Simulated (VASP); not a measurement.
A 63-atom supercell of PbTe (rock salt) holds Te vacancy in charge state +1. It is relaxed twice, with the total moment held at 1 and at 3 μB. Level of theory: PBE GGA, VASP's PBE PAW potentials (set 64) (plane waves; VASP). Settings: PREC = Normal, LREAL = Auto, ISYM = 0, NELECT = 313.0, EDIFF = 1E-5, 400 eV cut-off, 1×1×1 Γ-centred mesh, Gaussian smearing of 0.050 eV, potentials Te Pb.

The cell is charged, with a uniform compensating background. Spin–orbit coupling is left out; it is strong in Pb and Te, narrows the gap of PbTe greatly and can change the splitting between the spin states much. The supercell is sampled at Γ alone, which is coarse: total energies, pressure and levels can be off, energies of defects by several tenths of an eV.

Task: Which spin state lies lower, and by how much?

Result: The state with 1 μB lies lower, by 0.73 eV.

The cell is a supercell with a defect, built from PbTe (rock salt).
